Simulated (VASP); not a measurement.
# CoP (Fm-3m) in VASP: further runs

One crystal, CoP, is run at these levels: LDA; tasks: optical spectrum, density of states, electric field gradients, core levels.

Everything below comes from runs of VASP 6.6.1. Logs are shortened: lines on timing, memory, paths and dates and some standing lists are left out, and cuts for length are marked.

### Step 1. The crystal as given

It takes space group Fm-3m (No. 225, cubic). Conventional cell: a = 4.622 Å, b = 4.622 Å, c = 4.622 Å, α = 90.00°, β = 90.00°, γ = 90.00°. Around Co (site symmetry m-3m) lie 6 P at 2.31 Å. P (site symmetry m-3m) is surrounded by 6 Co at 2.31 Å.

The cell was built by a generator and needn't be a form met in nature.

### Step 2. Optical spectrum, LDA, collinear spin, ferromagnetic start

INCAR

```
SYSTEM = CoP
PREC = Accurate ; ENCUT = 520
EDIFF = 1E-6 ; ISMEAR = 0
SIGMA = 0.02 ; LREAL = .False.
LASPH = .True. ; NELM = 120
ALGO = Normal ; ISIF = 2
LWAVE = .False. ; LCHARG = .False.
ISPIN = 2 ; MAGMOM = 2 0
LORBIT = 11 ; LMAXMIX = 4
GGA = CA ; LOPTICS = .True.
NBANDS = 31 ; NEDOS = 2000
CSHIFT = 0.1
```

KPOINTS

```
Automatic mesh
0
Gamma
  10 10 10
  0 0 0
```

POSCAR

```
CoP
1.0
    0.0000000000      2.3107900000      2.3107900000
    2.3107900000      0.0000000000      2.3107900000
    2.3107900000      2.3107900000      0.0000000000
Co P
1 1
Direct
    0.5000000000      0.5000000000      0.5000000000
    0.0000000000      0.0000000000      0.0000000000
```

Potentials or basis: VASP PAW LDA potentials, release 64 (Co, P).

Command:

```
cat potpaw_LDA.64/Co/POTCAR potpaw_LDA.64/P/POTCAR > POTCAR
mpirun -np 1 vasp_std > vasp.out
```

OUTCAR:

```text
SYSTEM = CoP
   PREC = Accurate
   ENCUT = 520
   EDIFF = 1E-6
   ISMEAR = 0
   LREAL = .False.
   LASPH = .True.
   NELM = 120
   ISIF = 2
   ISPIN = 2
   LORBIT = 11
   GGA = CA

 ion  position               nearest neighbor table
   1  0.500  0.500  0.500-   2 2.31   2 2.31   2 2.31   2 2.31   2 2.31   2 2.31
   2  0.000  0.000  0.000-   1 2.31   1 2.31   1 2.31   1 2.31   1 2.31   1 2.31

  LATTYP: Found a face centered cubic cell.
 ALAT       =     4.6215800000

  Lattice vectors:

 A1 = (   0.0000000000,   2.3107900000,   2.3107900000)
 A2 = (   2.3107900000,   0.0000000000,   2.3107900000)
 A3 = (   2.3107900000,   2.3107900000,   0.0000000000)

Analysis of symmetry for initial positions (statically):
=====================================================================
 Subroutine PRICEL returns:
 Original cell was already a primitive cell.

 Routine SETGRP: Setting up the symmetry group for a
 face centered cubic supercell.

 Subroutine GETGRP returns: Found 48 space group operations
 (whereof 48 operations were pure point group operations)
 out of a pool of 48 trial point group operations.

The static configuration has the point symmetry O_h .

Analysis of symmetry for dynamics (positions and initial velocities):
=====================================================================
 Subroutine PRICEL returns:
 Original cell was already a primitive cell.

 Routine SETGRP: Setting up the symmetry group for a
 face centered cubic supercell.

 Subroutine GETGRP returns: Found 48 space group operations
 (whereof 48 operations were pure point group operations)
 out of a pool of 48 trial point group operations.

The dynamic configuration has the point symmetry O_h .

Analysis of structural, dynamic, and magnetic symmetry:
=====================================================================
 Subroutine PRICEL returns:
 Original cell was already a primitive cell.

 Routine SETGRP: Setting up the symmetry group for a
 face centered cubic supercell.

 Subroutine GETGRP returns: Found 48 space group operations
 (whereof 48 operations were pure point group operations)
 out of a pool of 48 trial point group operations.

The overall configuration has the point symmetry O_h .

 Subroutine INISYM returns: Found 48 space group operations
 (whereof 48 operations are pure point group operations),
 and found     1 'primitive' translations

----------------------------------------------------------------------------------------

                                     Primitive cell

  volume of cell :      24.6781

  direct lattice vectors                    reciprocal lattice vectors
     0.000000000  2.310790000  2.310790000    -0.216376218  0.216376218  0.216376218
     2.310790000  0.000000000  2.310790000     0.216376218 -0.216376218  0.216376218
     2.310790000  2.310790000  0.000000000     0.216376218  0.216376218 -0.216376218

  length of vectors
     3.267950558  3.267950558  3.267950558     0.374774603  0.374774603  0.374774603

  position of ions in fractional coordinates (direct lattice)
     0.500000000  0.500000000  0.500000000
     0.000000000  0.000000000  0.000000000

  ion indices of the primitive-cell ions
   primitive index   ion index
                 1           1
                 2           2

----------------------------------------------------------------------------------------

[... 117 lines left out ...]

  energy without entropy =      -14.48623096  energy(sigma->0) =      -14.48649540

 E-fermi :   9.8671     XC(G=0): -12.5169

 val. band max:        9.8599712790   @ k =   0.5000   0.5000   0.0000
 cond. band min:       9.8681896543   @ k =  -0.4000   0.5000   0.1000
 fundamental gap:      0.0082183753
 Fermi energy:         9.8671102450

 spin component 1

 k-point     1 :       0.0000    0.0000    0.0000
  band No.  band energies     occupation
      1      -4.2196      1.00000
      2       7.8795      1.00000
      3       7.8795      1.00000
      4       7.9176      1.00000
      5       7.9176      1.00000
      6       7.9176      1.00000
[... 517 lines left out ...]
     18      32.9933      0.00000
     19      33.8310      0.00000

 [... further k-points ...]

 spin component 2

 k-point     1 :       0.0000    0.0000    0.0000
  band No.  band energies     occupation
      1      -4.2280      1.00000
      2       7.8342      1.00000
      3       7.8342      1.00000
      4       7.8901      1.00000
      5       7.8901      1.00000
      6       7.8901      1.00000
[... 517 lines left out ...]
     18      32.9839      0.00000
     19      33.8226      0.00000

 [... further k-points ...]

 [bands above 19 left out]

------------------------ aborting loop because EDIFF is reached ----------------------------------------

  FORCE on cell =-STRESS in cart. coord.  units (eV):
  Direction    XX          YY          ZZ          XY          YZ          ZX
  --------------------------------------------------------------------------------------
  -------------------------------------------------------------------------------------
  Total       -1.7197964     -1.7197964     -1.7197964     -0.0000000     -0.0000000     -0.0000000
  in kB     -111.6544852   -111.6544852   -111.6544852     -0.0000000     -0.0000000     -0.0000000
  external PRESSURE =    -111.6544852 kB  Pullay stress =       0.0000000 kB

 VOLUME and BASIS-vectors are now :
 -----------------------------------------------------------------------------
  energy-cutoff  :      520.00
  volume of cell :       24.68
      direct lattice vectors                 reciprocal lattice vectors
     0.000000000  2.310790000  2.310790000    -0.216376218  0.216376218  0.216376218
     2.310790000  0.000000000  2.310790000     0.216376218 -0.216376218  0.216376218
     2.310790000  2.310790000  0.000000000     0.216376218  0.216376218 -0.216376218

 POSITION                                       TOTAL-FORCE (eV/Angst)
 -----------------------------------------------------------------------------------
      2.31079      2.31079      2.31079        -0.000000     -0.000000      0.000000
      0.00000      0.00000      0.00000         0.000000      0.000000     -0.000000
 -----------------------------------------------------------------------------------
    total drift:                                0.000000     -0.000000      0.000000

  FREE ENERGIE OF THE ION-ELECTRON SYSTEM (eV)
  ---------------------------------------------------
  free  energy   TOTEN  =       -14.4867598405 eV

  energy  without entropy=      -14.4862309556  energy(sigma->0) =      -14.48649540

 electrical conductivity sigma (Mega S m-1) (frequency dependency in vasprun.xml)
  --------------------------------------------------------------------------------------
       0.213       0.000       0.000
       0.000       0.213       0.000
       0.000       0.000       0.213

  frequency dependent IMAGINARY DIELECTRIC FUNCTION (independent particle, no local field effects) density-density
     E(ev)      X         Y         Z        XY        YZ        ZX
  --------------------------------------------------------------------------------------------------------------
     0.00000     0.00000     0.00000     0.00000     0.00000     0.00000     0.00000
     0.72475    37.12009    37.12009    37.12009    -0.00000    -0.00000    -0.00000
     1.44950    24.09597    24.09597    24.09597    -0.00000    -0.00000     0.00000
     2.17425    13.28775    13.28775    13.28775     0.00000    -0.00000    -0.00000
     2.89900    12.83121    12.83121    12.83121     0.00000     0.00000    -0.00000
     3.62375    13.96013    13.96013    13.96013     0.00000     0.00000    -0.00000
[... 92 lines left out ...]
    71.02549     0.00033     0.00033     0.00033    -0.00000    -0.00000    -0.00000
    71.75024     0.00032     0.00032     0.00032    -0.00000    -0.00000    -0.00000

  frequency dependent      REAL DIELECTRIC FUNCTION (independent particle, no local field effects) density-density
     E(ev)        X           Y           Z          XY          YZ          ZX
  --------------------------------------------------------------------------------------------------------------
     0.00000   206.49149   206.49149   206.49149    -0.00000    -0.00000     0.00000
     0.72475    -5.10167    -5.10167    -5.10167    -0.00000     0.00000     0.00000
     1.44950     4.06256     4.06256     4.06256     0.00000     0.00000     0.00000
     2.17425     3.47945     3.47945     3.47945     0.00000     0.00000    -0.00000
     2.89900     8.50859     8.50859     8.50859    -0.00000     0.00000    -0.00000
     3.62375    -2.75217    -2.75217    -2.75217    -0.00000     0.00000    -0.00000
[... 92 lines left out ...]
    71.02549     0.89332     0.89332     0.89332     0.00000     0.00000     0.00000
    71.75024     0.89570     0.89570     0.89570     0.00000     0.00000     0.00000

  frequency dependent IMAGINARY DIELECTRIC FUNCTION (independent particle, no local field effects) current-current
     E(ev)      X         Y         Z        XY        YZ        ZX
  --------------------------------------------------------------------------------------------------------------
     0.00000  1058.01052  1058.01052  1058.01052    -0.00000     0.00000    -0.00000
     0.72475    34.70276    34.70276    34.70276    -0.00000    -0.00000    -0.00000
     1.44950    24.41910    24.41910    24.41910    -0.00000     0.00000    -0.00000
     2.17425    13.48583    13.48583    13.48583    -0.00000    -0.00000     0.00000
     2.89900    13.33917    13.33917    13.33917     0.00000     0.00000    -0.00000
     3.62375    13.73903    13.73903    13.73903     0.00000     0.00000     0.00000
[... 92 lines left out ...]
    71.02549     0.00003     0.00003     0.00003     0.00000     0.00000    -0.00000
    71.75024     0.00003     0.00003     0.00003     0.00000     0.00000    -0.00000

  frequency dependent      REAL DIELECTRIC FUNCTION (independent particle, no local field effects) current-current
     E(ev)        X           Y           Z          XY          YZ          ZX
  --------------------------------------------------------------------------------------------------------------
     0.00000   118.46759   118.46759   118.46759     0.00000     0.00000    -0.00000
     0.72475   -11.24392   -11.24392   -11.24392     0.00000     0.00000    -0.00000
     1.44950     1.69665     1.69665     1.69665    -0.00000    -0.00000     0.00000
     2.17425     2.68886     2.68886     2.68886     0.00000     0.00000     0.00000
     2.89900     7.86077     7.86077     7.86077     0.00000    -0.00000    -0.00000
     3.62375    -3.36128    -3.36128    -3.36128     0.00000     0.00000     0.00000
[... 92 lines left out ...]
    71.02549     0.89373     0.89373     0.89373    -0.00000    -0.00000     0.00000
    71.75024     0.89610     0.89610     0.89610    -0.00000    -0.00000     0.00000

 total charge

# of ion       s       p       d       tot
------------------------------------------
    1        0.474   0.473   7.536   8.483
    2        1.041   1.408   0.000   2.449
--------------------------------------------------
tot          1.515   1.880   7.536  10.932

 magnetization (x)

# of ion       s       p       d       tot
------------------------------------------
    1       -0.003  -0.002  -0.040  -0.045
    2       -0.001  -0.001   0.000  -0.002
--------------------------------------------------
tot         -0.004  -0.004  -0.040  -0.047
```

It took 2.2 min on 1 thread of AMD EPYC 7R43 (Zen 3), shared host; peak memory 0.17 GiB.

What came out:

```
Free energy                                           : -14.4868 eV
Pressure                                              : -11.2 GPa
Band gap on the k mesh                                : none (metal or under the smearing width)
Net moment                                            : -0.05 μB per cell
Site moments                                          : Co -0.04; P -0.00 μB
Valence electrons inside the program's atomic spheres : Co 8.48; P 2.45
```

Levels at points of the mesh, in eV from the Fermi level:
Spin up:
| k point | band 3 | band 4 | band 5 | band 6 | band 7 | band 8 | band 9 | band 10 | band 11 | band 12 |
| --- | --- | --- | --- | --- | --- | --- | --- | --- | --- | --- |
| (0.00, 0.00, 0.00) | -1.99 | -1.95 | -1.95 | -1.95 | 1.59 | 1.59 | 1.59 | 9.65 | 10.68 | 10.68 |
| (0.50, 0.00, 0.00) | -3.74 | -3.74 | -0.92 | -0.92 | -0.34 | 4.55 | 4.55 | 5.50 | 6.72 | 6.72 |
| (0.50, 0.50, 0.00) | -3.11 | -1.71 | -1.71 | -1.53 | -0.66 | -0.66 | 0.03 | 3.48 | 7.12 | 17.45 |
Spin down:
```
           k point  band 4  band 5  band 6  band 7  band 8  band 9  band 10  band 11
(0.00, 0.00, 0.00)   -1.98   -1.98   -1.98    1.59    1.59    1.59     9.64    10.67
(0.50, 0.00, 0.00)   -3.77   -0.96   -0.96   -0.37    4.52    4.52     5.49     6.71
(0.50, 0.50, 0.00)   -1.72   -1.72   -1.58   -0.69   -0.69   -0.01     3.46     7.10
```

Dielectric function (mean over the directions given):
```csv
energy (eV),real part,imaginary part
0.29,91.10,206.04
0.72,-5.10,37.12
1.23,2.12,29.00
1.74,-0.53,18.63
2.25,3.98,12.81
2.75,5.92,9.96
3.26,4.12,19.27
3.77,-1.29,13.16
4.28,-0.58,8.78
4.78,-0.66,9.57
5.29,-2.72,7.61
5.80,-2.41,9.13
6.31,-2.11,5.88
6.81,-2.33,5.04
7.32,-1.69,3.93
7.83,-1.00,4.43
8.33,-0.70,2.54
8.84,0.87,3.42
9.35,1.06,3.99
9.86,-0.21,5.67
10.29,-1.55,3.93
10.80,-1.66,3.86
11.31,-1.86,3.87
11.81,-2.35,3.07
12.32,-1.55,1.80
12.83,-1.35,2.22
13.34,-1.78,1.95
13.84,-1.89,1.37
14.35,-1.32,1.08
14.86,-0.86,1.10
15.36,-0.74,1.43
15.87,-1.07,1.14
16.38,-0.90,0.94
16.89,-0.95,0.87
17.39,-0.61,0.53
17.90,-0.45,0.42
18.41,-0.28,0.51
18.92,-0.30,0.52
19.42,-0.19,0.46
19.93,-0.19,0.36
```

Caveat: the starting moments collapsed, and a magnetic state may lie lower; spectra need much finer meshes, so this one isn't converged; independent-particle spectra lack excitons; the intraband (Drude) part of a metal's response may be missing.

### Step 3. Density of states, LDA, collinear spin, ferromagnetic start

POSCAR is that of step 2.

INCAR.step1

```
SYSTEM = CoP
PREC = Accurate
ENCUT = 520
EDIFF = 1E-6
ISMEAR = 0
SIGMA = 0.02
LREAL = .FALSE.
LASPH = .TRUE.
NELM = 100
ALGO = Fast
ISIF = 2
LWAVE = .FALSE.
LCHARG = .TRUE.
ISPIN = 2
MAGMOM = 2 0
LMAXMIX = 4
GGA = CA
NBANDS = 18
```

KPOINTS.step1

```
regular mesh
0
G
  10 10 10
  0 0 0
```

INCAR.step2

```
SYSTEM = CoP
PREC = Accurate
ENCUT = 520
EDIFF = 1E-6
ISMEAR = -5
SIGMA = 0.02
LREAL = .FALSE.
LASPH = .TRUE.
NELM = 100
ALGO = Fast
ISIF = 2
LWAVE = .FALSE.
LCHARG = .FALSE.
ISPIN = 2
MAGMOM = 2 0
LORBIT = 10
LMAXMIX = 4
GGA = CA
NBANDS = 18
NEDOS = 2001
ICHARG = 11
```

KPOINTS.step2

```
regular mesh
0
G
  15 15 15
  0 0 0
```

Potentials or basis: VASP PAW LDA potentials, release 64 (Co, P).

Command:

```
cat potpaw_LDA.64/Co/POTCAR potpaw_LDA.64/P/POTCAR > POTCAR
cp INCAR.step1 INCAR
cp KPOINTS.step1 KPOINTS
mpirun -np 1 vasp_std > vasp.out
cp INCAR.step2 INCAR
cp KPOINTS.step2 KPOINTS
mpirun -np 1 vasp_std > vasp.out
```

Run time: 4.3 min. Hardware: 1 thread of AMD EPYC 7R43 (Zen 3), shared host; peak memory 0.14 GiB.

It converged, with:

```yaml
Net_moment: 0.01 μB per cell
Valence_electrons_inside_the_program's_atomic_spheres: Co 8.48; P 2.45
```

Levels at points of the mesh, in eV from the Fermi level:
Spin up:
| k point | band 5 | band 6 | band 7 | band 8 | band 9 | band 10 |
| --- | --- | --- | --- | --- | --- | --- |
| (0.00, 0.00, 0.00) | -2.02 | -2.02 | 1.54 | 1.54 | 1.54 | 9.60 |
Spin down:
```
           k point  band 5  band 6  band 7  band 8  band 9  band 10
(0.00, 0.00, 0.00)   -2.01   -2.01    1.54    1.54    1.54     9.60
```

States per cell in windows of 1 eV (zero at the Fermi level; states under -8 eV left out):
```
from (eV)    up  down  Co1_d_down  Co1_d_up  P2_p_down  P2_p_up  Co1_p_down  Co1_p_up
     -8.0  0.04  0.04        0.00      0.00       0.01     0.01        0.00      0.00
     -7.0  0.29  0.29        0.04      0.04       0.07     0.07        0.01      0.01
     -6.0  0.51  0.51        0.09      0.09       0.12     0.12        0.04      0.04
     -5.0  0.60  0.60        0.20      0.20       0.13     0.13        0.04      0.04
     -4.0  1.23  1.23        0.68      0.68       0.22     0.22        0.03      0.03
     -3.0  0.35  0.35        0.22      0.22       0.05     0.05        0.01      0.01
     -2.0  1.44  1.43        1.20      1.21       0.04     0.04        0.02      0.02
     -1.0  1.51  1.52        1.24      1.23       0.06     0.06        0.02      0.02
      0.0  0.73  0.73        0.42      0.42       0.10     0.10        0.05      0.05
      1.0  0.53  0.53        0.23      0.23       0.12     0.12        0.05      0.05
      2.0  0.38  0.38        0.15      0.15       0.09     0.09        0.03      0.03
      3.0  0.30  0.30        0.11      0.11       0.09     0.09        0.02      0.02
      4.0  0.14  0.14        0.03      0.03       0.02     0.02        0.01      0.01
      5.0  0.22  0.22        0.02      0.02       0.01     0.01        0.03      0.03
      6.0  0.42  0.42        0.04      0.04       0.03     0.03        0.07      0.07
      7.0  0.52  0.52        0.08      0.08       0.04     0.04        0.07      0.07
```

Caveat: the starting moments collapsed, and a magnetic state may lie lower; tetrahedron occupations give inexact forces and stress in metals.

[end of part 1 of 2]
